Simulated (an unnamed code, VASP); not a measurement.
## Cross-check of Al (Al wire along [111], 7 atoms a period) between VASP and the unnamed code

Wanted: the spread between two codes on one cell, functional and k mesh. Of the first pair: The structure shown is the start of the unnamed-code relaxation below; VASP solves that cell, so the two are compared at the walk's first step.

Program: the unnamed code. Level of theory: plane waves, with VASP 6.6.1 beside it; PBE. Results are calculated unless marked as measured.

### 1. The structure

The cell holds 7 atoms: 7 Al. Its edges and angles: a = 9.657 Å, b = 10.099 Å, c = 6.997 Å, α = 90.0°, β = 90.0°, γ = 90.0°. Vacuum lies along a and b. The structure's axis is c.

### 2. The unnamed code: relaxation, PBE

The unnamed code runs on its PAW soft_1 files.

The two programs are compared at the cell with which this relaxation starts, whose forces are those of its first step.

input.yaml

```yaml
crystal:
  lattice:
    - [9.657, 0.0, 0.0]
    - [0.0, 10.099, 0.0]
    - [0.0, 0.0, 6.9974852626]
  atoms:
    - { symbol: Al, position: [0.499985057, 0.499982483, 0.0] }
    - { symbol: Al, position: [0.352076214, 0.41832474, 0.333333333] }
    - { symbol: Al, position: [0.499985057, 0.663297969, 0.333333333] }
    - { symbol: Al, position: [0.6478939, 0.41832474, 0.333333333] }
    - { symbol: Al, position: [0.352076214, 0.581640226, 0.666666667] }
    - { symbol: Al, position: [0.499985057, 0.336666997, 0.666666667] }
    - { symbol: Al, position: [0.6478939, 0.581640226, 0.666666667] }
kpoints:
  mp_grid: { grid: [1, 1, 12] }
scf:
  occupations: { method: fermi_dirac, width: 0.05 }
hamiltonian:
  xc: pbe
  pseudopotentials: { kind: paw, paw: { folder: soft_1 } }
relax:
  cell: { fix: [a, b, alpha, beta, gamma] }
  max_steps: 45
  f_tol: 0.03
```

The run is started by

```
> dft run input.yaml --threads 4 --pin off --max-ram 16384MiB --backend cpu --events-out ev --progress --plain --runs-dir out
```

Numbers of over 12 decimals in the logs are rounded to 6 here.

Output:

```text
Engine: dft, aarch64-unknown-linux-gnu
Pseudopotentials: kind: paw
Pseudopotential: Al, paw, valence charge 3, recommended cutoff 420 eV (normal), soft_1/Al.paw
Functional definition: PBE
  parameter kappa = 0.804
  parameter beta = 0.066725
  exchange = pbe_x(kappa = kappa, mu = beta*pi^2/3)
  correlation = pbe_c(beta = beta)
Crystal: 7 atoms, lattice volume = 682.437 Å³
Basis set: ecut = 420 eV, 13355 PW (Γ), exchange–correlation on 144×144×96 points (8 copies of the dense FFT grid, shifted against one another)
Bands: 18, of which v1, the nominal top of the filled ones, is band 11 counted from 1 (10 counted from 0)
Symmetry: 4 space group operations
Space group: P2/m (ITA 10), of the structure as read, at distance tolerance 8.8e-5 Å
k-points: 7 of 12
Non-local potential: Al, projectors of the file, l = 0: 2, l = 1: 2, l = 2: 1
PAW form: soft (Blöchl's): semilocal exchange-correlation on the pseudo side does not see the compensation charge
PAW one-centre angular grid: Al, 110 points (default); XC on 64 Gauss nodes
Initial density: superposition of atomic densities (neutral atoms: chi_scale 0, normalization atom)
Initial wavefunctions: pseudopotential atomic-orbital guess
Functional: x = pbe(κ = 0.804, μ = 0.219515), c = pbe(β = 0.066725)
SCF iter   1: F=—  HF=-3756.370487 eV  |F-HF|=—  |Δ(HF+E_count)|=         —  Δρ=1.29e-2  dr2=5.45e0  ethr=3.10e-3  ⟨swp⟩=10.4  Hψ=946  notcnv=0
preconditioner: auto → LDOS  [insulator: Δε(μ)=0.196 eV  Ē_g=5.039 eV  σ=0.050 eV  W_gap=0.67  n_scr=38 (ndim 8)  ℏωp=6.5 eV  f_vac=0.413  D(μ)=3.18/eV (n_scr^D=10)  ε∞_Penn≈2.7  β→1.0]
SCF iter   2: F=—  HF=-3755.678680 eV  |F-HF|=—  |Δ(HF+E_count)|=   6.92e-1  Δρ=1.14e-2  dr2=3.58e0  ethr=3.10e-3  ⟨swp⟩=4.3  Hψ=433  notcnv=0  defer=4
SCF iter   3: F=—  HF=-3754.958460 eV  |F-HF|=—  |Δ(HF+E_count)|=   7.20e-1  Δρ=1.46e-3  dr2=3.68e-2  ethr=3.10e-3  ⟨swp⟩=3.7  Hψ=370  notcnv=0  defer=4
SCF iter   4: F=—  HF=-3754.958842 eV  |F-HF|=—  |Δ(HF+E_count)|=   3.81e-4  Δρ=2.98e-4  dr2=2.78e-3  ethr=1.75e-4  ⟨swp⟩=2.3  Hψ=235  notcnv=0  defer=4
SCF iter   5: F=—  HF=-3754.958827 eV  |F-HF|=—  |Δ(HF+E_count)|=   1.44e-5  Δρ=8.53e-5  dr2=8.83e-5  ethr=1.32e-5  ⟨swp⟩=2.6  Hψ=199  notcnv=0  defer=4
SCF iter   6: F=—  HF=-3754.958894 eV  |F-HF|=—  |Δ(HF+E_count)|=   6.66e-5  Δρ=1.96e-5  dr2=4.37e-6  ethr=4.21e-7  ⟨swp⟩=2.6  Hψ=207  notcnv=0  defer=4
SCF iter   7: F=—  HF=-3754.958897 eV  |F-HF|=—  |Δ(HF+E_count)|=   3.40e-6  Δρ=5.27e-6  dr2=2.91e-7  ethr=2.08e-8  ⟨swp⟩=2.6  Hψ=192  notcnv=0  defer=4
SCF iter   8: F=-3754.958898 eV  HF=-3754.958898 eV  |F-HF|=3.20e-9  |Δ(HF+E_count)|=   2.82e-7  Δρ=7.92e-7  dr2=6.14e-9  ethr=4.76e-10  ⟨swp⟩=5.0  Hψ=457  notcnv=0
SCF 1 converged in 8 iterations: F = -3754.958898 eV  dr2 = 6.14e-9
  greatest PAW one-centre occupation: 0.514 electrons in one spin orbital (limit 2), on the Al atom at site 6 (counted from 0), in its partial waves of l = 0
relax step   1: F+E_penalty+E_count = -3754.95889758 eV  Δ(F+E_penalty+E_count) = +0.000e0 eV  max|allowed force component| = 8.414e-1 eV/Å  Δτ_max = 0.0000 Å  P = -1.244 GPa  Ω = 682.437 Å³  fix = [a, b, alpha, beta, gamma]  reactions: a -0.409, b -0.375 GPa; alpha +0.005 GPa/rad  (8 SCF iters, dr2 threshold 1.00e-7 eV, accepted)
[...]
relax step   4: F+E_penalty+E_count = -3756.05750197 eV  Δ(F+E_penalty+E_count) = +9.708e-3 eV  max|allowed force component| = 1.453e-1 eV/Å  Δτ_max = 0.0771 Å  P = +0.132 GPa  Ω = 582.840 Å³  energy of the carried Pulay correction = +3.326e-3 eV  fix = [a, b, alpha, beta, gamma]  (6 SCF iters, dr2 threshold 7.00e-7 eV, rejected (line search))
[...]
relax step   5: F+E_penalty+E_count = -3756.12935661 eV  Δ(F+E_penalty+E_count) = -6.215e-2 eV  max|allowed force component| = 2.962e-2 eV/Å  Δτ_max = 0.0414 Å  P = -0.055 GPa  Ω = 600.280 Å³  energy of the carried Pulay correction = +2.706e-3 eV  fix = [a, b, alpha, beta, gamma]  reactions: a -0.101, b -0.069 GPa; alpha +0.020 GPa/rad  (8 SCF iters, accepted)
[...]
relax step   6: F+E_penalty+E_count = -3756.12826981 eV  Δ(F+E_penalty+E_count) = +1.087e-3 eV  max|allowed force component| = 2.957e-2 eV/Å  Δτ_max = 0.0000 Å  P = -0.058 GPa  Ω = 600.280 Å³  fix = [a, b, alpha, beta, gamma]  reactions: a -0.103, b -0.071 GPa; alpha +0.020 GPa/rad  stress off target by 1.02e-3 GPa on what of the cell is left free  SCF on the basis re-selected at this cell (its energy is not comparable with the rows above)  (5 SCF iters)
basis re-selected at this cell: Δ(F+E_penalty+E_count) = +1.087e-3 eV, ΔP = -0.003 GPa vs the last step (what re-selecting the basis moved, of the pressure what is left beyond the Pulay correction that the steps carried, after the strain that the cell walked since its last selection, with what the two solves' SCF thresholds leave and, on support functions, any second-order correction that the steps lacked; it is no measure of the basis error at this ecutwfc). The dense FFT grid was sized anew with the basis: this SCF ran on 72×72×45 points, the steps before it on 72×72×48, so part of this shift can come from that change (see relax.cell in the input reference). [rest of the remark cut]
SCF converged after 5 iterations
Free energy (F): -3756.128270 eV
Harris-Foulkes:  -3756.128270 eV  (|F-HF|=8.19e-12)
Internal energy: -3756.124603 eV  (E = F + TS)
E sigma→0 (E₀):  -3756.126437 eV
Entropy (-TS):   -0.003666 eV (-0.524 meV/atom)
Fermi energy:    -1.666429 eV
--- Per-component energies (eV) ---
  E_band       = -108.063524
  E_kinetic    = 138.141608
  E_local      = -879.072476  (includes V_loc(G=0)·N_el)
  E_nonlocal   = 74.495196
  E_hartree    = 384.552303
  E_xc         = -250.389090
  E_vxc        = -185.739845  (∫ρ·V_xc dr)
  E_paw        = -3286.244837  (= ΣΔE_a)
  E_vpaw       = -24.992594  (= ΣTr[D̂ρ^β])
  E_aug_tail   = -0.000013  (compensation charges beyond the density's cutoff)
  E_ewald      = 62.392707
  E_smearing   = -0.003666  (= −TS)
  E_closure    = 0.000000  (closes the sum)
  Σ components = -3756.128270   (vs F -3756.128270, Δ=0.00e0)
--- Forces (eV/Å), atoms counted from 1 ---
  atom   1  Al     0.00000000     0.00000000     0.00000000
  atom   2  Al    -0.02957411    -0.01422453     0.02668425
  atom   3  Al     0.00000000     0.02459684     0.02217211
  atom   4  Al     0.02957411    -0.01422453     0.02668425
  atom   5  Al    -0.02957411     0.01422453    -0.02668425
  atom   6  Al     0.00000000    -0.02459684    -0.02217211
  atom   7  Al     0.02957411     0.01422453    -0.02668425
  max |Σ_I F_I| component: 3.47e-18 eV/Å
--- Stress (GPa, compression-positive) ---
       -0.102774       0.000000       0.000000
        0.000000      -0.071415      -0.020283
        0.000000      -0.020283      -0.001022
  P = ⅓ Tr σ = -0.0584 GPa (-0.584 kbar)
--- Relaxed structure (5 steps of the walk, 4 accepted, 1 SCFs on fresh bases) ---
  F+E_penalty+E_count = -3756.12826981 eV   max|allowed force component| = 2.957e-2 eV/Å   (the final SCF, on the basis selected at the relaxed cell)
  cell:  # Å, volume = 600.2802 Å³
    - [9.657, 0.0, 0.0]
    - [0.0, 10.099, 0]
    - [0.0, 0, 6.155076]
  atoms:
    - { symbol: Al, position: [0.499985, 0.499982483, 1.4166097112046137e-19] }
    - { symbol: Al, position: [0.352483, 0.418837, 0.337737] }
    - { symbol: Al, position: [0.499985, 0.662970, 0.338760] }
    - { symbol: Al, position: [0.647487, 0.418837, 0.337737] }
    - { symbol: Al, position: [0.352483, 0.581128, 0.662263] }
    - { symbol: Al, position: [0.499985, 0.336995, 0.661240] }
    - { symbol: Al, position: [0.647487, 0.581128, 0.662263] }
```

Wall time 20 s (4 threads of Arm Neoverse N1, shared host); peak memory 0.83 GiB.

Reading the cycles: dr2 is the Hartree energy of the density residual (eV), the measure of convergence; HF is the Harris–Foulkes estimate of the energy, which meets the free energy F at convergence.

### 3. VASP: single point, PBE, start cell, pair 1

The same cell, functional, mesh and smearing now go to VASP, with its own data sets.

Lines of VASP's logs that name or quote its potential files are left out.

INCAR

```
SYSTEM = Al
PREC = Accurate
ENCUT = 400
EDIFF = 1E-06
NELM = 120
ISMEAR = -1
SIGMA = 0.05
LREAL = .FALSE.
ALGO = Normal
GGA = PE
NBANDS = 17
LORBIT = 11
LWAVE = .FALSE.
LCHARG = .FALSE.
ISIF = 2
LASPH = .TRUE.
GGA_COMPAT = .FALSE.
KPAR = 2
```

POSCAR

```
Al
1.0
    9.6570000000      0.0000000000      0.0000000000
    0.0000000000     10.0990000000      0.0000000000
    0.0000000000      0.0000000000      6.9974850000
Al
7
Direct
    0.4999850885      0.4999824735      0.0000000000
    0.3520762141      0.4183247846      0.3333333333
    0.4999850885      0.6632979503      0.3333333333
    0.6478938594      0.4183247846      0.3333333333
    0.3520762141      0.5816402614      0.6666666667
    0.4999850885      0.3366669967      0.6666666667
    0.6478938594      0.5816402614      0.6666666667
```

KPOINTS

```
Automatic mesh
0
Gamma
1 1 12
0 0 0
```

Potentials, in the order of the species: Al (PBE family, release 64).

The run is started by

```
> mpirun -np 2 vasp_std
```

Output:

```text
[banner, memory and clock lines left out]
running    2 mpi-ranks, on    1 nodes
 distrk:  each k-point on    1 cores,    2 groups
 distr:  one band on    1 cores,    1 groups

 POSCAR found type information on POSCAR Al
 POSCAR found :  1 types and       7 ions
 LDA part: xc-table for (Slater+PW92), standard interpolation
 POSCAR, INCAR and KPOINTS ok, starting setup
 FFT: planning ... GRIDC
 FFT: planning ... GRID_SOFT
 FFT: planning ... GRID
 WAVECAR not read
 entering main loop
       N       E                     dE             d eps       ncg     rms          rms(c)
DAV:   1     0.545698610194E+02    0.54570E+02   -0.45526E+03   238   0.617E+02
DAV:   2    -0.157308906404E+02   -0.70301E+02   -0.68693E+02   318   0.998E+01
DAV:   3    -0.199763333242E+02   -0.42454E+01   -0.42086E+01   299   0.280E+01
DAV:   4    -0.201150055082E+02   -0.13867E+00   -0.13860E+00   379   0.643E+00
DAV:   5    -0.201179110630E+02   -0.29056E-02   -0.29055E-02   412   0.102E+00    0.365E+00
DAV:   6    -0.188573580346E+02    0.12606E+01   -0.28866E+00   261   0.554E+00    0.160E+00
DAV:   7    -0.186694635014E+02    0.18789E+00   -0.99232E-01   272   0.341E+00    0.602E-01
DAV:   8    -0.186591257194E+02    0.10338E-01   -0.73215E-02   337   0.130E+00    0.343E-01
DAV:   9    -0.186468210783E+02    0.12305E-01   -0.23010E-02   254   0.544E-01    0.147E-01
DAV:  10    -0.186490210404E+02   -0.22000E-02   -0.22607E-03   353   0.241E-01    0.873E-02
DAV:  11    -0.186535576185E+02   -0.45366E-02   -0.64376E-03   242   0.317E-01    0.494E-02
DAV:  12    -0.186547698259E+02   -0.12122E-02   -0.57191E-04   272   0.123E-01    0.222E-02
DAV:  13    -0.186562020570E+02   -0.14322E-02   -0.36119E-04   242   0.120E-01    0.121E-02
DAV:  14    -0.186565550270E+02   -0.35297E-03   -0.13808E-04   244   0.622E-02    0.764E-03
DAV:  15    -0.186566135827E+02   -0.58556E-04   -0.48483E-05   246   0.343E-02    0.311E-03
DAV:  16    -0.186566137930E+02   -0.21031E-06   -0.47961E-06   418   0.104E-02
   1 F= -.18656614E+02 E0= -.18644073E+02  d E =-.250818E-01
```

[end of part 1 of 2]

[Lines on the potential files, build, host, timing and source positions are cut from VASP's logs without a mark.]

[Logs are printed without paths, hosts, clocks, repeated set-up lines and the standing remarks that a program may print on its own settings, such as how far it seeks lower states.]

[Hosts, paths, dates, database ids (printed as entryN), source tags and the programs' standing remarks are cut or masked in the printed files.]

[VASP runs that did not converge can be left out without a line of their own.]
